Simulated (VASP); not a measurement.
These are PBEsol GGA, VASP's PBE PAW potentials (set 64) (plane waves; VASP) values and carry that method's errors. For the alloy's cell: Settings: 520 eV cut-off, 14×14×4 Γ-centred mesh, tetrahedra with Blöchl corrections, potentials Zr_sv N V_sv.

| end member | E (eV/atom) | V (Å³/atom) | gap (eV) |
|---|---|---|---|
| VN (rock salt) | -10.2810 | 8.46 | 0.00 |
| ZrN (rock salt) | -10.7758 | 11.81 | 0.00 |

An ordered cell with a fraction 0.25 of the second end member relaxes to

```cif
data_N12V9Zr3
_chemical_formula_sum 'Zr3 N12 V9'
_space_group_name_H-M_alt 'R-3m :H'
_space_group_IT_number 166
_space_group_name_Hall '-R 3 2"'
_cell_length_a 2.98226
_cell_length_b 2.98226
_cell_length_c 28.86577
_cell_angle_alpha 90.000
_cell_angle_beta 90.000
_cell_angle_gamma 120.000
loop_
_atom_site_label
_atom_site_type_symbol
_atom_site_symmetry_multiplicity
_atom_site_Wyckoff_symbol
_atom_site_fract_x
_atom_site_fract_y
_atom_site_fract_z
_atom_site_occupancy
Zr1 Zr 3 a 0.00000 0.00000 0.00000 1
N1 N 6 c 0.00000 0.00000 0.38225 1
N2 N 6 c 0.00000 0.00000 0.12778 1
V1 V 6 c 0.00000 0.00000 0.24582 1
V2 V 3 b 0.00000 0.00000 0.50000 1
```
(The calculation used a cell of 8 atoms; values per cell refer to that cell.)

### Question
Estimate the mixing energy, the deviation from a linear volume and the gap.

### Answer
Its energy is -10.3305 eV/atom, so the mixing energy is 74 meV/atom. The volume of 9.26 Å³/atom lies -0.4 % from the linear mean. The cell is without a gap at this level.
